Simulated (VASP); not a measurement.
# CuPd2F with PBE: from relaxation to properties, part 4 of 5

What structure does CuPd2F take at this level, and what are its properties? The cell is generated by rule, not measured, and may not be a known phase. Left out of this account: 1 further run (elastic: elastic constants of a metal on too coarse a mesh).

VASP 6.6.1, plane waves and PAW; the level of theory is named at each step.

Still holding for the runs below: This run has no spin polarisation, although Cu can carry a moment.

So far. Step 4 (Density, ELF and potential (PBE)): In this run the pressure is 0.17 GPa, small enough to go on. Step 5 (Band structure (PBE)): There is no gap at this level. The relaxed cell has a = 4.585, c = 3.709 Å (conventional setting).

## Step 6: Total and projected DOS (PBE)

Level of this step: PBE, no spin polarisation; plane waves and PAW (Cu, Pd, F); invented cell (VASP).

A density of states needs more k-points than a total energy; ISMEAR = -5 takes tetrahedra, and LORBIT projects the states on the PAW spheres. The mesh is finer than in the run before.

INCAR reads:

```
SYSTEM = CuPd2F
PREC = Accurate
ENCUT = 520
EDIFF = 1E-06
NELM = 100
ISMEAR = -5
SIGMA = 0.05
LREAL = .FALSE.
ALGO = Normal
GGA = PE
LORBIT = 11
LWAVE = .FALSE.
LCHARG = .FALSE.
KPAR = 2
NEDOS = 2001
```

POSCAR reads:

```
CuPd2F
1.0
    4.5847834003      0.0000000000      0.0000000000
   -2.2923917002      3.9705388978      0.0000000000
    0.0000000000      0.0000000000      3.7092636661
Cu Pd F
1 2 1
Direct
    0.0000000000      0.0000000000      0.5000000000
    0.3333333300      0.6666666700      0.0000000000
    0.6666666700      0.3333333300      0.0000000000
    0.0000000000      0.0000000000      0.0000000000
```

KPOINTS reads:

```
Automatic mesh
0
Gamma
8 8 9
0 0 0
```

The projector-augmented-wave data sets are Cu, Pd and F (PBE family, release 64).

Started as:

```bash
$ mpirun -np 2 vasp_std
```

The log of the run:

```text
[... set-up lines as in an earlier step ...]
 entering main loop
       N       E                     dE             d eps       ncg     rms          rms(c)
DAV:   1     0.302193756434E+03    0.30219E+03   -0.18163E+04  2300   0.193E+03
DAV:   2     0.901317651655E+01   -0.29318E+03   -0.28026E+03  2519   0.401E+02
DAV:   3    -0.169059780503E+02   -0.25919E+02   -0.25040E+02  3044   0.117E+02
DAV:   4    -0.175959045289E+02   -0.68993E+00   -0.68752E+00  2521   0.195E+01
DAV:   5    -0.176209529803E+02   -0.25048E-01   -0.25095E-01  3206   0.374E+00    0.180E+01
DAV:   6    -0.267381173623E+02   -0.91172E+01   -0.10239E+02  2641   0.237E+02    0.181E+01
DAV:   7    -0.167489058300E+02    0.99892E+01   -0.20191E+01  3100   0.871E+01    0.873E+00
DAV:   8    -0.152591057587E+02    0.14898E+01   -0.35506E+00  2977   0.555E+01    0.430E+00
DAV:   9    -0.153670214543E+02   -0.10792E+00   -0.32031E+00  3002   0.670E+01    0.784E+00
DAV:  10    -0.150527007280E+02    0.31432E+00   -0.30925E+00  3355   0.342E+01    0.842E-01
DAV:  11    -0.150765849640E+02   -0.23884E-01   -0.22659E-01  3323   0.158E+01    0.205E+00
DAV:  12    -0.150207477833E+02    0.55837E-01   -0.96680E-02  3285   0.124E+01    0.586E-01
DAV:  13    -0.150156955762E+02    0.50522E-02   -0.11393E-02  3545   0.274E+00    0.269E-01
DAV:  14    -0.150149025427E+02    0.79303E-03   -0.19245E-03  3498   0.669E-01    0.166E-01
DAV:  15    -0.150145690358E+02    0.33351E-03   -0.34613E-04  3388   0.565E-01    0.863E-02
DAV:  16    -0.150144749969E+02    0.94039E-04   -0.23033E-04  3519   0.364E-01    0.199E-02
DAV:  17    -0.150144478816E+02    0.27115E-04   -0.17233E-05  3490   0.678E-02    0.105E-02
DAV:  18    -0.150144139613E+02    0.33920E-04   -0.39181E-06  1738   0.642E-02    0.199E-03
DAV:  19    -0.150144203089E+02   -0.63476E-05   -0.62068E-07  1227   0.239E-02    0.299E-03
DAV:  20    -0.150144125720E+02    0.77369E-05   -0.56864E-07  1178   0.252E-02    0.693E-04
DAV:  21    -0.150144146068E+02   -0.20348E-05   -0.20106E-07  1192   0.103E-02    0.594E-04
DAV:  22    -0.150144129848E+02    0.16220E-05   -0.10608E-07  1185   0.675E-03    0.316E-04
DAV:  23    -0.150144142374E+02   -0.12526E-05   -0.49707E-08  1192   0.586E-03    0.389E-04
DAV:  24    -0.150144140966E+02    0.14077E-06   -0.23050E-08  1178   0.206E-03
   1 F= -.15014414E+02 E0= -.15014414E+02  d E =0.000000E+00
 -----------------------------------------------------------------------------
|                                                                             |
|           W    W    AA    RRRRR   N    N  II  N    N   GGGG   !!!           |
|           W    W   A  A   R    R  NN   N  II  NN   N  G    G  !!!           |
|           W    W  A    A  R    R  N N  N  II  N N  N  G       !!!           |
|           W WW W  AAAAAA  RRRRR   N  N N  II  N  N N  G  GGG   !            |
|           WW  WW  A    A  R   R   N   NN  II  N   NN  G    G                |
|           W    W  A    A  R    R  N    N  II  N    N   GGGG   !!!           |
|                                                                             |
|     Tetrahedron method does not include variations of the Fermi             |
|     occupations, so forces and stress will be inaccurate. We suggest        |
|     using a different smearing scheme ISMEAR = 1 or 2 for metals in         |
|     relaxations.                                                            |
|                                                                             |
 -----------------------------------------------------------------------------
```

The job ended after 44 s (2 MPI ranks of Intel Xeon 6975P-C (Granite Rapids), shared host; peak memory 0.47 GiB; 85 s of CPU time).

Parts of OUTCAR (step 6):

```text
   k-points           NKPTS =     50   k-points in BZ     NKDIM =     50   number of bands    NBANDS=     23

   NELECT =      38.0000    total number of electrons

 E-fermi :   4.5425

 k-point     1 :       0.0000    0.0000    0.0000
  band No.  band energies     occupation
    ...
     16       3.7754      2.00000
     17       3.8214      2.00000
     18       3.8214      2.00000
     19       4.2892      2.00000
     20       4.2892      2.00000
     21      10.8885      0.00000
     22      10.8885      0.00000
     23      11.0559      0.00000

  Total        0.1127501      0.1127501      0.0072168     -0.0000000     -0.0000000      0.0000000
  in kB        2.6752949      2.6752949      0.1712377     -0.0000000     -0.0000000      0.0000000
  external PRESSURE =       1.8406092 kB  Pullay stress =       0.0000000 kB

 POSITION                                       TOTAL-FORCE (eV/Angst)
 -----------------------------------------------------------------------------------
      0.00000      0.00000      1.85463         0.000000      0.000000      0.000000
     -0.00000      2.64703      0.00000        -0.000000      0.000000      0.000000
      2.29239      1.32351      0.00000         0.000000     -0.000000     -0.000000
      0.00000      0.00000      0.00000        -0.000000      0.000000      0.000000
 -----------------------------------------------------------------------------------
    total drift:                                0.000000      0.000000     -0.000000

  FREE ENERGIE OF THE ION-ELECTRON SYSTEM (eV)
  ---------------------------------------------------
  free  energy   TOTEN  =       -15.0144140966 eV

  energy  without entropy=      -15.0144140966  energy(sigma->0) =      -15.01441410

[... 6 parts as in an earlier step ...]

[... 10 further parts left out ...]
```

The DOS at the Fermi level is high for the number of transition-metal atoms. It is one value on this mesh and may be a narrow spike; if it stands, a magnetic instability is possible, which a run without spin can't show. With tetrahedra the forces and stress of a metal are not exact derivatives of the energy.

Numbers from this step:

```
SCF cycles             : 24
irreducible k-points   : 50
Fermi energy           : 4.543 eV
pressure               : 0.1841 GPa
DOS at the Fermi level : 6.390 states/eV/cell
```

The density of states has structure finer than the step of the table below, so its rows give means over 0.5 eV, whole bins alone (the curve runs from -12.0 to 4.22 eV). Peaks (eV: height): total -1.99: 18.3, -1.66: 23.9, -1.12: 23.4, -0.22: 19.7; Pd d -2.39: 10.5, -2.19: 10.4, -1.99: 11.2, -0.22: 16.5; Cu d -2.19: 4.45, -2.06: 6.21, -1.66: 16.7, -1.12: 18.0; F p -6.71: 5.77, -6.63: 7.38, -6.43: 4.66, -1.12: 2.01.

States under -12.0 eV and over 4.2 eV are left out. The density of states by energy, zero at the Fermi level; means over each step; values in states/eV/cell:

| energy (eV) | total | Pd d | Cu d | F p |
| --- | --- | --- | --- | --- |
| -9.0 | 0 | 0 | 0 | 0 |
| -8.5 | 0.948 | 0.00700 | 0.136 | 0.572 |
| -8.0 | 0.913 | 0.00702 | 0.0946 | 0.581 |
| -7.5 | 1.07 | 0.00869 | 0.0492 | 0.735 |
| -7.0 | 2.98 | 0.131 | 0.148 | 1.81 |
| -6.5 | 5.57 | 0.284 | 0.220 | 3.45 |
| -6.0 | 0 | 0 | 0 | 0 |
| -5.5 | 0 | 0 | 0 | 0 |
| -5.0 | 0 | 0 | 0 | 0 |
| -4.5 | 0 | 0 | 0 | 0 |
| -4.0 | 0.0481 | 3.0e-4 | 0.00540 | 7.3e-4 |
| -3.5 | 0.283 | 0.0124 | 0.0415 | 0.00632 |
| -3.0 | 3.15 | 2.06 | 0.287 | 0.0215 |
| -2.5 | 9.27 | 5.93 | 1.53 | 0.112 |
| -2.0 | 11.7 | 6.71 | 3.28 | 0.146 |
| -1.5 | 11.4 | 3.41 | 6.84 | 0.197 |
| -1.0 | 8.89 | 2.68 | 5.15 | 0.481 |
| -0.5 | 11.9 | 9.35 | 1.34 | 0.286 |
| 0.0 | 6.90 | 5.63 | 0.497 | 0.101 |
| 0.5 | 1.13 | 0.427 | 0.182 | 0.0448 |
| 1.0 | 0.646 | 0.153 | 0.0802 | 0.0374 |
| 1.5 | 0.939 | 0.297 | 0.0404 | 0.0761 |
| 2.0 | 1.01 | 0.228 | 0.0597 | 0.0784 |
| 2.5 | 1.30 | 0.213 | 0.0630 | 0.0783 |
| 3.0 | 1.03 | 0.151 | 0.0423 | 0.0636 |
| 3.5 | 0.891 | 0.110 | 0.0307 | 0.0624 |

The finer mesh and the other smearing move the Fermi level by -0.03 eV from the 6×6×6 run, a small shift, which tests the Fermi level alone. Of the states within 0.3 eV of the Fermi level, the largest shares in the PAW spheres are Pd d 81 % and Cu d 8 %. The rest lies in smaller channels or between the spheres.

## Step 7: Band structure (TB-mBJ)

This step: TB-mBJ, no spin polarisation; plane waves and PAW (Cu, Pd, F); invented cell (VASP 6.6.1).

Levels along the symmetry lines show where the bands peak and cross; KPOINTS_OPT computes them in the converged potential. TB-mBJ is a local potential fitted to gaps: it costs far less than a hybrid but gives no energy.

INCAR reads:

```
SYSTEM = CuPd2F
PREC = Accurate
ENCUT = 520
EDIFF = 1E-06
NELM = 150
ISMEAR = 0
SIGMA = 0.05
LREAL = .FALSE.
ALGO = Normal
METAGGA = MBJ
LASPH = .TRUE.
LORBIT = 11
LWAVE = .FALSE.
LCHARG = .FALSE.
KPAR = 2
```

POSCAR is that of step 6.

KPOINTS reads:

```
Automatic mesh
0
Gamma
6 6 6
0 0 0
```

KPOINTS_OPT reads:

```
Line mode
16
Line-mode
Reciprocal
  0.00000000   0.00000000   0.00000000 GAMMA
  0.50000000   0.00000000   0.00000000 M

  0.50000000   0.00000000   0.00000000 M
  0.33333333   0.33333333   0.00000000 K

  0.33333333   0.33333333   0.00000000 K
  0.00000000   0.00000000   0.00000000 GAMMA

  0.00000000   0.00000000   0.00000000 GAMMA
  0.00000000   0.00000000   0.50000000 A

  0.00000000   0.00000000   0.50000000 A
  0.50000000   0.00000000   0.50000000 L

  0.50000000   0.00000000   0.50000000 L
  0.33333333   0.33333333   0.50000000 H

  0.33333333   0.33333333   0.50000000 H
  0.00000000   0.00000000   0.50000000 A

  0.50000000   0.00000000   0.50000000 L
  0.50000000   0.00000000   0.00000000 M

  0.33333333   0.33333333   0.00000000 K
  0.33333333   0.33333333   0.50000000 H
```

Started as:

```bash
$ mpirun -np 2 vasp_std
```

The log of the run:

```text
[banner, memory and clock lines left out]
running    2 mpi-ranks, on    1 nodes
 distrk:  each k-point on    1 cores,    2 groups
 distr:  one band on    1 cores,    1 groups

 POSCAR found type information on POSCAR CuPdF
 POSCAR found :  3 types and       4 ions
|                                                                             |
|               ----> ADVICE to this user running VASP <----                  |
|                                                                             |
|     You enforced a specific xc type in the INCAR file but a different       |
|     [... a line on the potential file left out ...]
|     I HOPE YOU KNOW WHAT YOU ARE DOING!                                     |
|                                                                             |

 LDA part: xc-table for (None), standard interpolation
 POSCAR, INCAR and KPOINTS ok, starting setup
 FFT: planning ... GRIDC
 FFT: planning ... GRID_SOFT
 FFT: planning ... GRID
 WAVECAR not read
 entering main loop
       N       E                     dE             d eps       ncg     rms          rms(c)
DAV:   1     0.897252203503E+03    0.89725E+03   -0.17943E+04  1304   0.190E+03
DAV:   2     0.606999068773E+03   -0.29025E+03   -0.27936E+03  1388   0.396E+02
DAV:   3     0.575938890104E+03   -0.31060E+02   -0.29677E+02  1847   0.120E+02
DAV:   4     0.574775515819E+03   -0.11634E+01   -0.11566E+01  1574   0.238E+01
DAV:   5     0.574741513417E+03   -0.34002E-01   -0.33930E-01  1702   0.360E+00    0.357E+01
DAV:   6     0.536886430689E+03   -0.37855E+02   -0.54856E+02  1741   0.470E+02    0.296E+01
DAV:   7     0.572252162099E+03    0.35366E+02   -0.94892E+01  1519   0.130E+02    0.180E+01
DAV:   8     0.578049358739E+03    0.57972E+01   -0.77329E+00  1800   0.503E+01    0.134E+01
DAV:   9     0.579248878526E+03    0.11995E+01   -0.84483E-01  1872   0.161E+01    0.122E+01
DAV:  10     0.579096965296E+03   -0.15191E+00   -0.30612E-01  1859   0.730E+00    0.121E+01
DAV:  11     0.584227540837E+03    0.51306E+01   -0.25968E+01  1580   0.161E+02    0.117E+01
DAV:  12     0.585386079225E+03    0.11585E+01   -0.58257E+00  1671   0.432E+01    0.520E+00
DAV:  13     0.585323680778E+03   -0.62398E-01   -0.91744E-01  1602   0.935E+00    0.390E+00
DAV:  14     0.584714944168E+03   -0.60874E+00   -0.20569E+00  1794   0.306E+01    0.101E+01
DAV:  15     0.585185752227E+03    0.47081E+00   -0.13988E+00  1576   0.167E+01    0.139E+01
DAV:  16     0.586703882268E+03    0.15181E+01   -0.54308E-01  1798   0.157E+01    0.113E+01
DAV:  17     0.587707182404E+03    0.10033E+01   -0.16987E+00  1643   0.282E+01    0.554E+00
DAV:  18     0.586891833120E+03   -0.81535E+00   -0.29573E-01  1612   0.917E+00    0.387E+00
DAV:  19     0.586638308997E+03   -0.25352E+00   -0.51117E-02  1576   0.367E+00    0.317E+00
DAV:  20     0.586159358916E+03   -0.47895E+00   -0.79979E-02  1659   0.325E+00    0.246E+00
DAV:  21     0.585910019743E+03   -0.24934E+00   -0.25249E-02  1614   0.295E+00    0.195E+00
DAV:  22     0.585860250304E+03   -0.49769E-01   -0.15284E-02  1735   0.296E+00    0.145E+00
DAV:  23     0.585766470185E+03   -0.93780E-01   -0.10183E-02  1674   0.223E+00    0.104E+00
DAV:  24     0.585770756756E+03    0.42866E-02   -0.90420E-03  1883   0.229E+00    0.838E-01
DAV:  25     0.585710692355E+03   -0.60064E-01   -0.32486E-03  1764   0.874E-01    0.657E-01
DAV:  26     0.585633573684E+03   -0.77119E-01   -0.59447E-03  1602   0.236E+00    0.428E-01
DAV:  27     0.585565009015E+03   -0.68565E-01   -0.21533E-03  1764   0.604E-01    0.308E-01
DAV:  28     0.585554131713E+03   -0.10877E-01   -0.43009E-04  1864   0.555E-01    0.339E-01
DAV:  29     0.585500142181E+03   -0.53990E-01   -0.26000E-03  1692   0.992E-01    0.244E-01
DAV:  30     0.585470268471E+03   -0.29874E-01   -0.54300E-04  1595   0.281E-01    0.256E-01
[...]
DAV:  44     0.585400240708E+03    0.26873E-03   -0.12830E-07   707   0.503E-03    0.406E-03
DAV:  45     0.585400572713E+03    0.33201E-03   -0.16989E-07   679   0.106E-02    0.266E-03
DAV:  46     0.585400950585E+03    0.37787E-03   -0.19423E-07   693   0.481E-03    0.160E-03
DAV:  47     0.585401100605E+03    0.15002E-03   -0.65233E-08   679   0.672E-03    0.188E-03
DAV:  48     0.585401233932E+03    0.13333E-03   -0.58012E-08   707   0.297E-03    0.135E-03
DAV:  49     0.585401269990E+03    0.36058E-04   -0.23770E-08   707   0.286E-03    0.164E-03
DAV:  50     0.585401274480E+03    0.44901E-05   -0.80795E-09   679   0.112E-03    0.155E-03
DAV:  51     0.585401333212E+03    0.58732E-04   -0.69453E-09   707   0.320E-03    0.118E-03
DAV:  52     0.585401356237E+03    0.23024E-04   -0.26717E-09   707   0.756E-04    0.113E-03
DAV:  53     0.585401286042E+03   -0.70195E-04   -0.52225E-09   693   0.187E-03    0.110E-03
DAV:  54     0.585401338308E+03    0.52266E-04   -0.94785E-09   707   0.189E-03    0.812E-04
DAV:  55     0.585401337798E+03   -0.51016E-06   -0.46755E-09   707   0.733E-04
   1 F= 0.58540134E+03 E0= 0.58540525E+03  d E =-.782737E-02
 Start KPOINTS_OPT (optional k-point list driver)
k-point batch [1-28\144]
       N       E                     dE             ncg
DAV:   1     0.114315544976E+05   -0.73053E+04     1288
DAV:   2     0.289108974910E+04   -0.85405E+04     1505
DAV:   3     0.231652462413E+04   -0.57457E+03     1429
DAV:   4     0.230197547114E+04   -0.14549E+02     1484
DAV:   5     0.230131925365E+04   -0.65622E+00     1828
DAV:   6     0.230130097437E+04   -0.18279E-01     1635
DAV:   7     0.230130052329E+04   -0.45108E-03     1883
DAV:   8     0.230130051486E+04   -0.84315E-05     1100
DAV:   9     0.230130051459E+04   -0.26867E-06      721
[...]
k-point batch [141-144\144]
       N       E                     dE             ncg
DAV:   1     0.284153034861E+05   -0.37609E+04      184
DAV:   2     0.272179658069E+05   -0.11973E+04      227
DAV:   3     0.271407084479E+05   -0.77257E+02      206
DAV:   4     0.271375099030E+05   -0.31985E+01      242
DAV:   5     0.271374020648E+05   -0.10784E+00      231
DAV:   6     0.271373984911E+05   -0.35737E-02      251
DAV:   7     0.271373984147E+05   -0.76421E-04      275
DAV:   8     0.271373984129E+05   -0.17956E-05      226
DAV:   9     0.271373984128E+05   -0.22053E-07      127
```

Elapsed: 2.4 min, on 2 MPI ranks; peak memory 0.49 GiB.

From OUTCAR (step 7):

```text
   NELECT =      38.0000    total number of electrons

 E-fermi :   6.0775

 k-point     1 :       0.0000    0.0000    0.0000
  band No.  band energies     occupation
    ...
     16       5.1888      2.00000
     17       5.2391      2.00000
     18       5.2394      2.00000
     19       5.5884      2.00000
     20       5.5884      2.00000
     21      12.8774      0.00000
     22      12.8893      0.00000
     23      13.5757      0.00000

  Total     -119.0005611   -119.0005612   -126.3173457      0.0000000      0.0000000      0.0000000
  in kB    -2823.6028265  -2823.6028297  -2997.2128803      0.0000000      0.0000000      0.0000000
  external PRESSURE =   -2881.4728455 kB  Pullay stress =       0.0000000 kB

 POSITION                                       TOTAL-FORCE (eV/Angst)
 -----------------------------------------------------------------------------------
      0.00000      0.00000      1.85463         0.000000      0.000000      0.000000
     -0.00000      2.64703      0.00000        -0.000000      0.000000      0.000000
      2.29239      1.32351      0.00000         0.000000      0.000000      0.000000
      0.00000      0.00000      0.00000         0.000000      0.000000      0.000000
 -----------------------------------------------------------------------------------
    total drift:                                0.000000      0.000000     -0.000000

  FREE ENERGIE OF THE ION-ELECTRON SYSTEM (eV)
  ---------------------------------------------------
  free  energy   TOTEN  =       585.4013377976 eV

  energy  without entropy=      585.4091651695  energy(sigma->0) =      585.40525148

[... 8 parts as in an earlier step ...]

[... 9 further parts left out ...]
```

This functional is a potential without an energy, so its energies, forces and stress mean nothing and are not read. The PAW data sets were made with PBE, which is usual practice but a small mismatch for other functionals.

Numbers from this step:

```yaml
scf_cycles: 55
irreducible_k_points: 28
fermi_energy: 6.077 eV
```

The electronic bands at the labelled points (eV, zero at the Fermi level; # counts the bands kept):

```
          point    #15    #16    #17    #18    #19   #20
              Γ  -0.89  -0.84  -0.84  -0.49  -0.49  6.80
0.47 of the way  -0.91  -0.69  -0.65  -0.55  -0.46  3.90
              M  -0.99  -0.83  -0.42  -0.26   0.51  1.32
0.47 of the way  -1.00  -0.91  -0.37  -0.01   0.76  1.32
              K  -1.07  -1.07  -0.33   0.29   1.57  1.58
0.47 of the way  -0.92  -0.81  -0.48  -0.42  -0.28  3.48
              Γ  -0.89  -0.84  -0.84  -0.49  -0.49  6.80
0.53 of the way  -0.82  -0.65  -0.65  -0.49  -0.11  4.24
              A  -0.89  -0.78  -0.78  -0.12   0.93  1.92
0.47 of the way  -0.63  -0.52  -0.40  -0.14   1.39  1.88
              L  -0.44  -0.31  -0.30  -0.08   2.26  3.47
0.47 of the way  -0.36  -0.33  -0.31   0.11   2.55  3.73
              H  -0.38  -0.29  -0.29   0.30   3.46  3.48
0.53 of the way  -0.59  -0.38  -0.34  -0.13   1.56  1.92
              A  -0.89  -0.78  -0.78  -0.12   0.93  1.92
      jump to L  -0.44  -0.31  -0.30  -0.08   2.26  3.47
0.53 of the way  -0.77  -0.69  -0.43  -0.28   1.47  1.48
              M  -0.99  -0.83  -0.42  -0.26   0.51  1.32
      jump to K  -1.07  -1.07  -0.33   0.29   1.57  1.58
0.53 of the way  -0.65  -0.65  -0.39   0.29   2.10  2.10
              H  -0.38  -0.29  -0.29   0.30   3.46  3.48
```

Of the projections kept (Cu, Pd, F), the largest for each band there; the rest of the weight can lie on other orbitals:

```csv
point,#15,#16,#17,#18,#19,#20
Γ,Pd 1.00,Pd 0.90,Pd 0.90,Pd 0.93,Pd 0.93,Pd 0.89
M,Pd 0.70,Pd 0.94,Pd 1.00,Pd 0.95,Cu 0.51,Pd 0.88
K,Pd 0.82,Pd 0.82,Pd 1.00,Pd 1.00,Cu 0.54,Pd 0.74
Γ,Pd 1.00,Pd 0.90,Pd 0.90,Pd 0.93,Pd 0.93,Pd 0.89
A,Pd 0.99,Pd 0.91,Pd 0.91,Pd 1.00,Pd 0.96,Cu 0.60
L,Pd 0.92,Pd 1.00,Cu 0.67,Pd 0.98,Pd 0.81,Pd 0.92
```

There is no gap at this level.

(Part 4 of 5 ends here.)

[Lines on the potential files, build, host, timing and source positions are cut from VASP's logs without a mark.]

[Logs are printed without paths, hosts, clocks, repeated set-up lines and the standing remarks that a program may print on its own settings, such as how far it seeks lower states.]

[Hosts, paths, dates, database ids (printed as entryN), source tags and the programs' standing remarks are cut or masked in the printed files.]

[A measured line is paired with the nearest computed mode of its activity, which favours agreement.]

[In band tables of VASP the shares of atoms and orbitals are scaled to a sum of 1 inside the atoms' spheres.]
